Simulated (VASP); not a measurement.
## SnO2 (Cassiterite): excitons from the Bethe-Salpeter equation

What does the electron-hole attraction do to the spectrum of SnO2 (Cassiterite)? The cell is of the rutile type, one of the forms listed for this formula. The start is a cell from a database of measured crystal structures.

Calculated with VASP 6.6.1; LDA; plane waves and PAW (Sn_d, O), in the first sound run; inputs show where later runs differ.

## (1) Starting point

The structure is tetragonal, space group P4_2/mnm (No. 136). Conventional cell: a = 4.738 Å, b = 4.738 Å, c = 3.187 Å, α = 90.00°, β = 90.00°, γ = 90.00°. Sn has 6 O at 2.05 to 2.06 Å nearest. Nearest to O lie 3 Sn at 2.05 to 2.06 Å. Farther neighbours and most contacts between anions are not listed.

Structure file:

```cif
data_structure
_symmetry_space_group_name_H-M 'P 1'
_symmetry_Int_Tables_number 1
_cell_length_a 4.7380
_cell_length_b 4.7380
_cell_length_c 3.1865
_cell_angle_alpha 90.000
_cell_angle_beta 90.000
_cell_angle_gamma 90.000
_cell_volume 71.53
loop_
_atom_site_label
_atom_site_type_symbol
_atom_site_fract_x
_atom_site_fract_y
_atom_site_fract_z
_atom_site_occupancy
Sn1 Sn 0.00000 0.00000 0.00000 1
Sn2 Sn 0.50000 0.50000 0.50000 1
O3 O 0.30710 0.30710 0.00000 1
O4 O 0.19290 0.80710 0.50000 1
O5 O 0.69290 0.69290 0.00000 1
O6 O 0.80710 0.19290 0.50000 1
```

## (2) Relaxation

The atoms are relaxed first inside the given cell, which is kept (ISIF = 2), since band edges depend on the positions.

The input, INCAR:

```
SYSTEM = SnO2
PREC = Accurate
ENCUT = 520
EDIFF = 1E-06
NELM = 100
ISMEAR = 0
SIGMA = 0.05
LREAL = .FALSE.
ALGO = Normal
GGA = CA
NBANDS = 32
LWAVE = .FALSE.
LCHARG = .FALSE.
KPAR = 8
IBRION = 2
NSW = 60
ISIF = 2
EDIFFG = -0.01
```

The input, POSCAR:

```
SnO2
1.0
    4.7380000000      0.0000000000      0.0000000000
    0.0000000000      4.7380000000      0.0000000000
    0.0000000000      0.0000000000      3.1865000000
Sn O
2 4
Direct
    0.0000000000      0.0000000000      0.0000000000
    0.5000000000      0.5000000000      0.5000000000
    0.3071000000      0.3071000000      0.0000000000
    0.1929000000      0.8071000000      0.5000000000
    0.6929000000      0.6929000000      0.0000000000
    0.8071000000      0.1929000000      0.5000000000
```

The input, KPOINTS:

```
Automatic mesh
0
Gamma
5 5 6
0 0 0
```

PAW data sets: Sn_d and O (PBE family, release 64).

Command:

```console
$ mpirun -np 8 vasp_std
```

What it wrote:

```text
[banner, memory and clock lines left out]
running    8 mpi-ranks, on    1 nodes
 distrk:  each k-point on    1 cores,    8 groups
 distr:  one band on    1 cores,    1 groups

 POSCAR found type information on POSCAR SnO
 POSCAR found :  2 types and       6 ions
|                                                                             |
|           W    W    AA    RRRRR   N    N  II  N    N   GGGG   !!!           |
|           W    W   A  A   R    R  NN   N  II  NN   N  G    G  !!!           |
|           W    W  A    A  R    R  N N  N  II  N N  N  G       !!!           |
|           W WW W  AAAAAA  RRRRR   N  N N  II  N  N N  G  GGG   !            |
|           WW  WW  A    A  R   R   N   NN  II  N   NN  G    G                |
|           W    W  A    A  R    R  N    N  II  N    N   GGGG   !!!           |
|                                                                             |
|     For optimal performance we recommend to set                             |
|       NCORE = 2 up to number-of-cores-per-socket                            |
|     NCORE specifies how many cores store one orbital (NPAR=cpu/NCORE).      |
|     This setting can greatly improve the performance of VASP for DFT.       |
|     The default, NCORE=1 might be grossly inefficient on modern             |
|     multi-core architectures or massively parallel machines. Do your        |
|     Unfortunately you need to use the default for GW and RPA                |
|     calculations (for HF NCORE is supported but not extensively tested      |
|     yet).                                                                   |
|                                                                             |

|                                                                             |
|               ----> ADVICE to this user running VASP <----                  |
|                                                                             |
|     You enforced a specific xc type in the INCAR file but a different       |
|     [... a line on the potential file left out ...]
|     I HOPE YOU KNOW WHAT YOU ARE DOING!                                     |
|                                                                             |

 LDA part: xc-table for (Slater(with rela. corr.)+CA(PZ))
 , standard interpolation
 POSCAR, INCAR and KPOINTS ok, starting setup
 FFT: planning ... GRIDC
 FFT: planning ... GRID_SOFT
 FFT: planning ... GRID
 WAVECAR not read
 entering main loop
       N       E                     dE             d eps       ncg     rms          rms(c)
DAV:   1     0.642755428544E+03    0.64276E+03   -0.26193E+04  1672   0.253E+03
DAV:   2     0.499988818466E+02   -0.59276E+03   -0.56637E+03  1736   0.673E+02
DAV:   3    -0.431638447766E+02   -0.93163E+02   -0.91628E+02  1728   0.221E+02
DAV:   4    -0.479936565256E+02   -0.48298E+01   -0.48079E+01  1856   0.552E+01
DAV:   5    -0.481409361330E+02   -0.14728E+00   -0.14721E+00  1896   0.998E+00    0.150E+01
DAV:   6    -0.424892543745E+02    0.56517E+01   -0.20279E+01  2440   0.693E+01    0.589E+00
DAV:   7    -0.425267893285E+02   -0.37535E-01   -0.19763E+00  1800   0.802E+00    0.314E+00
DAV:   8    -0.424559268085E+02    0.70863E-01   -0.27824E-01  2312   0.463E+00    0.718E-01
DAV:   9    -0.424399917189E+02    0.15935E-01   -0.62822E-02  2432   0.379E+00    0.136E-01
DAV:  10    -0.424401214057E+02   -0.12969E-03   -0.47539E-03  2320   0.692E-01    0.469E-02
DAV:  11    -0.424401332896E+02   -0.11884E-04   -0.22527E-04  2424   0.178E-01    0.176E-02
DAV:  12    -0.424401363064E+02   -0.30169E-05   -0.19147E-05  1864   0.286E-02    0.131E-02
DAV:  13    -0.424401344326E+02    0.18739E-05   -0.99102E-06  1976   0.397E-02    0.117E-03
DAV:  14    -0.424401344740E+02   -0.41387E-07   -0.64323E-07  1176   0.797E-03
   1 F= -.42440134E+02 E0= -.42440134E+02  d E =-.424401E+02
 curvature:   0.00 expect dE= 0.000E+00 dE for cont linesearch  0.000E+00
 trial: gam= 0.00000 g(F)=  0.658E-02 g(S)=  0.000E+00 ort = 0.000E+00 (trialstep = 0.100E+01)
 search vector abs. value=  0.658E-02
 bond charge predicted
       N       E                     dE             d eps       ncg     rms          rms(c)
DAV:   1    -0.424390246640E+02    0.11098E-02   -0.17468E+00  1696   0.754E+00    0.275E-01
DAV:   2    -0.424433453435E+02   -0.43207E-02   -0.48072E-02  1896   0.144E+00    0.111E-01
DAV:   3    -0.424431274339E+02    0.21791E-03   -0.70241E-04  1936   0.211E-01    0.685E-02
DAV:   4    -0.424430014203E+02    0.12601E-03   -0.37990E-04  2272   0.175E-01    0.112E-02
DAV:   5    -0.424430124872E+02   -0.11067E-04   -0.11878E-04  1712   0.710E-02    0.774E-03
DAV:   6    -0.424430122717E+02    0.21549E-06   -0.13136E-06  1424   0.121E-02
   2 F= -.42443012E+02 E0= -.42443012E+02  d E =-.287780E-02
 trial-energy change:   -0.002878  1 .order   -0.002890   -0.006583    0.000804
 step:   0.8902(harm=  0.8912)  dis= 0.00561  next Energy=   -42.443056 (dE=-0.292E-02)
 bond charge predicted
       N       E                     dE             d eps       ncg     rms          rms(c)
DAV:   1    -0.424430098598E+02    0.26274E-05   -0.20981E-02  1728   0.825E-01    0.296E-02
DAV:   2    -0.424430606181E+02   -0.50758E-04   -0.56555E-04  1896   0.157E-01    0.123E-02
DAV:   3    -0.424430579804E+02    0.26377E-05   -0.82812E-06  1784   0.225E-02    0.765E-03
DAV:   4    -0.424430564370E+02    0.15434E-05   -0.45010E-06  1704   0.193E-02    0.124E-03
DAV:   5    -0.424430565738E+02   -0.13685E-06   -0.14620E-06  1064   0.877E-03
   3 F= -.42443057E+02 E0= -.42443057E+02  d E =-.292210E-02
 curvature:  -0.45 expect dE=-0.257E-09 dE for cont linesearch -0.257E-09
 trial: gam=-0.00030 g(F)=  0.576E-09 g(S)=  0.000E+00 ort = 0.195E-05 (trialstep = 0.978E+00)
 search vector abs. value=  0.100E-09
 reached required accuracy - stopping structural energy minimisation
```

Elapsed: 11 s, on 8 MPI ranks of Intel Xeon Platinum 8375C at 2.90GHz (Ice Lake), shared host; peak memory 1.5 GiB; 79 s of CPU time.

Lines that name or quote the potential files are left out of all logs, and their timing lines are given in words.

Parts of OUTCAR (step 2):

```text
ion  position               nearest neighbor table
   1  0.000  0.000  0.000-   4 2.05   6 2.05   4 2.05   6 2.05   5 2.06   3 2.06   2 3.71   2 3.71
                             2 3.71   2 3.71   2 3.71   2 3.71   2 3.71   2 3.71
   2  0.500  0.500  0.500-   3 2.05   5 2.05   3 2.05   5 2.05   4 2.06   6 2.06   1 3.71   1 3.71
                             1 3.71   1 3.71   1 3.71   1 3.71   1 3.71   1 3.71
   3  0.307  0.307  0.000-   2 2.05   2 2.05   1 2.06
   4  0.193  0.807  0.500-   1 2.05   1 2.05   2 2.06
   5  0.693  0.693  0.000-   2 2.05   2 2.05   1 2.06
   6  0.807  0.193  0.500-   1 2.05   1 2.05   2 2.06

  LATTYP: Found a simple tetragonal cell.
 ALAT       =     4.7380000000
 C/A-ratio  =     0.6725411566

 Subroutine GETGRP returns: Found 16 space group operations
 (whereof  8 operations were pure point group operations)

The static configuration has the point symmetry D_2h.
 The point group associated with its full space group is D_4h.

 Found     24 irreducible k-points:

   k-points           NKPTS =     24   k-points in BZ     NKDIM =     24   number of bands    NBANDS=     32

   dimension x,y,z NGX =    36 NGY =   36 NGZ =   24
   dimension x,y,z NGXF=    72 NGYF=   72 NGZF=   48

   ENCUT  =  520.0 eV  38.22 Ry    6.18 a.u.   8.81  8.81  5.92*2*pi/ulx,y,z

   NELECT =      52.0000    total number of electrons

 k-points in reciprocal lattice and weights: Automatic mesh
   0.00000000  0.00000000  0.00000000       0.007
   0.20000000  0.00000000  0.00000000       0.027
   0.40000000  0.00000000  0.00000000       0.027
   0.20000000  0.20000000  0.00000000       0.027
   0.40000000  0.20000000  0.00000000       0.053
   0.40000000  0.40000000  0.00000000       0.027
   0.00000000  0.00000000  0.16666667       0.013
   0.20000000  0.00000000  0.16666667       0.053
   0.40000000  0.00000000  0.16666667       0.053
[...]
0.40000000  0.20000000  0.50000000       0.053
   0.40000000  0.40000000  0.50000000       0.027

 average (electrostatic) potential at core
       1 -99.1268       2 -99.1268       3 -67.7495       4 -67.7495       5 -67.7495
       6 -67.7495

 E-fermi :   6.0305

 k-point     1 :       0.0000    0.0000    0.0000
  band No.  band energies     occupation
    ...
     22       4.5385      2.00000
     23       4.5385      2.00000
     24       4.9960      2.00000
     25       4.9960      2.00000
     26       5.8055      2.00000
     27       6.9570      0.00000
     28      11.7719      0.00000
     29      11.8875      0.00000
     30      11.8875      0.00000
     31      15.8773      0.00000
    ...

 k-point     2 :       0.2000    0.0000    0.0000
  band No.  band energies     occupation
    ...
     22       4.2769      2.00000
     23       4.5478      2.00000
     24       4.5671      2.00000
     25       5.0246      2.00000
     26       5.6029      2.00000
     27       7.8835      0.00000
     28      11.4630      0.00000
     29      12.0590      0.00000
     30      12.2237      0.00000
     31      16.2581      0.00000
    ...

 k-point     3 :       0.4000    0.0000    0.0000
  band No.  band energies     occupation
    ...
     22       4.0359      2.00000
     23       4.5694      2.00000
     24       4.5842      2.00000
     25       5.0969      2.00000
     26       5.2495      2.00000
     27       9.4034      0.00000
     28      10.7115      0.00000
     29      12.5015      0.00000
     30      12.6209      0.00000
     31      16.5453      0.00000
    ...

  Total       -0.0484046     -0.0484046      0.5134288      0.0000000      0.0000000      0.0000000
  in kB       -1.0841604     -1.0841604     11.4997077      0.0000000      0.0000000      0.0000000
  external PRESSURE =       3.1104623 kB  Pullay stress =       0.0000000 kB

  energy-cutoff  :      520.00
  volume of cell :       71.53
      direct lattice vectors                 reciprocal lattice vectors
     4.738000000  0.000000000  0.000000000     0.211059519  0.000000000  0.000000000
     0.000000000  4.738000000  0.000000000     0.000000000  0.211059519  0.000000000
     0.000000000  0.000000000  3.186500000     0.000000000  0.000000000  0.313823945

 POSITION                                       TOTAL-FORCE (eV/Angst)
 -----------------------------------------------------------------------------------
      0.00000      0.00000      0.00000         0.000000      0.000000      0.000000
      2.36900      2.36900      1.59325         0.000000      0.000000      0.000000
      1.44943      1.44943      0.00000        -0.000039     -0.000039     -0.000000
      0.91957      3.81843      1.59325         0.000039     -0.000039     -0.000000
      3.28857      3.28857      0.00000         0.000039      0.000039      0.000000
      3.81843      0.91957      1.59325        -0.000039      0.000039      0.000000
 -----------------------------------------------------------------------------------
    total drift:                                0.000000      0.000000      0.000000

  FREE ENERGIE OF THE ION-ELECTRON SYSTEM (eV)
  ---------------------------------------------------
  free  energy   TOTEN  =       -42.4430565738 eV

  energy  without entropy=      -42.4430565738  energy(sigma->0) =      -42.44305657

 reached required accuracy - stopping structural energy minimisation

[... 3 further parts left out ...]
```

The PAW data sets were made with PBE, though LDA sets exist; this is a small mismatch. The run keeps the 16 symmetry operations of its start, so it cannot find a distortion of lower symmetry.

The steps of the relaxation:

```
step  energy less that of the first step (eV)  largest force (eV/Å)
   1                                   0.0000                0.1847
   2                                  -0.0029                0.0226
   3                                  -0.0029                0.0001
```

The relaxed structure:

```xyz
6
Lattice="4.7380 0.0000 0.0000 0.0000 4.7380 0.0000 0.0000 0.0000 3.1865" Properties=species:S:1:pos:R:3 pbc="T T T"
Sn    0.0000    0.0000    0.0000
Sn    2.3690    2.3690    1.5933
O     1.4494    1.4494    0.0000
O     0.9196    3.8184    1.5933
O     3.2886    3.2886    0.0000
O     3.8184    0.9196    1.5933
```

This step gave:

* free energy (TOTEN): -42.44 eV
* Fermi energy: 6.030 eV
* pressure: 0.3110 GPa

At LDA, with these data sets, the largest force is down to 5.5e-5 eV/Å.

[end of part 1 of 5]

[Lines on the potential files, build, host, timing and source positions are cut from VASP's logs without a mark.]

[Logs are printed without paths, hosts, clocks, repeated set-up lines and the standing remarks that a program may print on its own settings, such as how far it seeks lower states.]

[Hosts, paths, dates, database ids (printed as entryN), source tags and the programs' standing remarks are cut or masked in the printed files.]

[Pressures printed for these runs are not shown converged in the cutoff: they can be off by several GPa and have the wrong sign.]

[In band tables of VASP the shares of atoms and orbitals are scaled to a sum of 1 inside the atoms' spheres.]
